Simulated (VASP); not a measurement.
Level of theory: PBE GGA, VASP's PBE PAW potentials (set 64) (plane waves; VASP).

The input files of a VASP run:

KPOINTS:
```
Automatic mesh
0
Gamma
10 10 10
0 0 0
```

INCAR:
```
ISIF=2   ! forces and stress, cell fixed
SYSTEM=GaSb
NSW=30
LREAL=.False.
LWAVE=.False.
GGA=PE   ! PBE
LASPH=.True.   ! aspherical one-centre terms
PREC=Accurate
SIGMA=0.1
ALGO=Normal   ! blocked Davidson
ISMEAR=1
LMAXMIX=4
NELM=100   ! most electronic steps
ENCUT=480   ! plane-wave cut-off (eV)
IBRION=2   ! conjugate gradients
EDIFF=1E-7
EDIFFG=-0.01   ! ionic stop
LCHARG=.False.
```

POSCAR:
```
GaSb
1
   -0.0155306012     3.1061202464     3.1061202464
    3.0905896452     0.0000000000     3.0905896452
    3.1061202464     3.1061202464    -0.0155306012
Ga Sb
1 1
Direct
  0.0000000000   0.0000000000   0.0000000000
  0.2500000000   0.2500000000   0.2500000000
```

POTCAR, in this order: Ga_d Sb (PBE.64 set). Program: vasp_std.

What VASP printed:

### OSZICAR
```
       N       E                     dE             d eps       ncg     rms          rms(c)
DAV:   1     0.748896275417E+02    0.74890E+02   -0.84696E+03  4470   0.159E+03
DAV:   2    -0.203496746997E+01   -0.76925E+02   -0.74730E+02  4926   0.295E+02
DAV:   3    -0.732193648226E+01   -0.52870E+01   -0.52536E+01  5531   0.699E+01
DAV:   4    -0.741591895170E+01   -0.93982E-01   -0.93952E-01  5228   0.104E+01
DAV:   5    -0.741842904725E+01   -0.25101E-02   -0.25100E-02  5722   0.145E+00    0.300E+00
DAV:   6    -0.737952953582E+01    0.38900E-01   -0.71413E-02  6137   0.463E+00    0.180E+00
DAV:   7    -0.736899352906E+01    0.10536E-01   -0.39122E-02  5169   0.184E+00    0.338E-01
DAV:   8    -0.736991825163E+01   -0.92472E-03   -0.46829E-03  5461   0.936E-01    0.685E-02
DAV:   9    -0.737039363440E+01   -0.47538E-03   -0.69415E-04  4888   0.237E-01    0.327E-02
DAV:  10    -0.737044865287E+01   -0.55018E-04   -0.64876E-05  5349   0.544E-02    0.990E-03
DAV:  11    -0.737046539418E+01   -0.16741E-04   -0.28363E-05  4696   0.468E-02    0.371E-03
DAV:  12    -0.737046653857E+01   -0.11444E-05   -0.17199E-06  5341   0.103E-02    0.954E-04
DAV:  13    -0.737046635196E+01    0.18661E-06   -0.66746E-08  3413   0.219E-03    0.157E-04
DAV:  14    -0.737046640389E+01   -0.51932E-07   -0.23518E-08  3153   0.128E-03
   1 F= -.73704664E+01 E0= -.73705211E+01  d E =-.737047E+01
       N       E                     dE             d eps       ncg     rms          rms(c)
DAV:   1    -0.737063916441E+01   -0.17281E-03   -0.36820E-02  4896   0.154E+00    0.171E-02
DAV:   2    -0.737070896277E+01   -0.69798E-04   -0.71255E-04  6301   0.256E-01    0.606E-03
DAV:   3    -0.737070917860E+01   -0.21582E-06   -0.34444E-06  5583   0.198E-02    0.343E-03
DAV:   4    -0.737070919337E+01   -0.14777E-07   -0.51906E-07  5034   0.107E-02
   2 F= -.73707092E+01 E0= -.73707663E+01  d E =-.242789E-03
       N       E                     dE             d eps       ncg     rms          rms(c)
DAV:   1    -0.737071861825E+01   -0.94397E-05   -0.79877E-03  4901   0.720E-01    0.786E-03
DAV:   2    -0.737073376880E+01   -0.15151E-04   -0.15449E-04  6306   0.119E-01    0.279E-03
DAV:   3    -0.737073382607E+01   -0.57265E-07   -0.74153E-07  5509   0.916E-03
   3 F= -.73707338E+01 E0= -.73707917E+01  d E =-.267422E-03
```

**OUTCAR**
```
------------------------ aborting loop because EDIFF is reached ----------------------------------------
  FORCE on cell =-STRESS in cart. coord.  units (eV):
  Direction    XX          YY          ZZ          XY          YZ          ZX
  --------------------------------------------------------------------------------------
  Total        0.0340852      0.0325344      0.0340852      0.0000000      0.0000000      0.1352203
  in kB        0.9111767      0.8697201      0.9111767      0.0000000      0.0000000      3.6147514
  external PRESSURE =       0.8973578 kB  Pullay stress =       0.0000000 kB
  volume of cell :       59.93
      direct lattice vectors                 reciprocal lattice vectors
    -0.015530601  3.106120246  3.106120246    -0.160171661  0.160972519  0.160171661
     3.090589645  0.000000000  3.090589645     0.161781426 -0.160972519  0.161781426
     3.106120246  3.106120246 -0.015530601     0.160171661  0.160972519 -0.160171661
  FREE ENERGIE OF THE ION-ELECTRON SYSTEM (eV)
  ---------------------------------------------------
  free  energy   TOTEN  =        -7.3707338261 eV

  energy  without entropy=       -7.3709075878  energy(sigma->0) =       -7.37079175

 reached required accuracy - stopping structural energy minimisation
```
(Selected blocks of OUTCAR.)

**CONTCAR**
```
GaSb
   1.00000000000000
    -0.0155306012000000    3.1061202464000002    3.1061202464000002
     3.0905896452000001    0.0000000000000000    3.0905896452000001
     3.1061202464000002    3.1061202464000002   -0.0155306012000000
  Ga              Sb
     1     1
Direct
     0.9992916144949283    0.0007083855050716    0.9992916144949283
     0.2507083855050716    0.2492916144949283    0.2507083855050716
```

The compound is GaSb in the zinc blende structure. This cell was strained or had an atom moved on purpose. Symmetry was kept, so distortions that lower it aren't found.
